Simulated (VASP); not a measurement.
Calculation: PBEsol GGA, VASP's PBE PAW potentials (set 64) (plane waves; VASP).

A VASP calculation is set up with these files.

File POSCAR:
```
PbI2
14.8725580
  0.3178083420   0.0000000000   0.0000000000
 -0.1589042046   0.2752301252   0.0000000000
  0.0000000000   0.0000000000   0.5000000000
Pb I
1 2
Cartesian
  0.0000000000   0.0000000000   0.0000000000
  0.1589043187   0.0917432833   0.3704750000
 -0.0000001813   0.1834868419   0.1295250000
```

### KPOINTS
```
Regular mesh
0
G
 1 1 1
```

INCAR:
```
! general
SYSTEM  = PbI2
PREC    = Accurate
ENCUT   = 300
LREAL   = F
LASPH   = T

! electronic loop
EDIFF   = 1E-6   ! SCF stop (eV)
NELM    = 100   ! most electronic steps
ALGO    = Normal
LMAXMIX = 4

! smearing
ISMEAR  = -1
SIGMA   = 0.05   ! width (eV)

! functional
GGA     = PS

! ions
ISIF    = 2   ! forces and stress, cell fixed

! output
LWAVE   = F
LCHARG  = F
```

POTCAR, in this order: Pb_d I (PBE.64 set). Program: vasp_std.

**Question.** What will the output report for the largest plane-wave count, number of space-group operations, FFT grid (NGX, NGY, NGZ)?

**Answer.** 
```
Quantity                                      Result
--------------------------------------  ------------
largest plane-wave count                        1713
number of space-group operations                  12
FFT grid (NGX, NGY, NGZ)                28 × 28 × 42
```

The structure comes from a computed database's PbI2 entry; how it stands against other phases isn't given here. The cell was not relaxed at this level. The k-mesh is coarse (spacing up to 1.53 per Å, 2π included), which matters for energies and stresses but not for the FFT grid or the number of symmetry operations. The run is one of a series of settings (KPOINTS 1×1×1 Γ-centred mesh against the base run), some of them coarse on purpose.
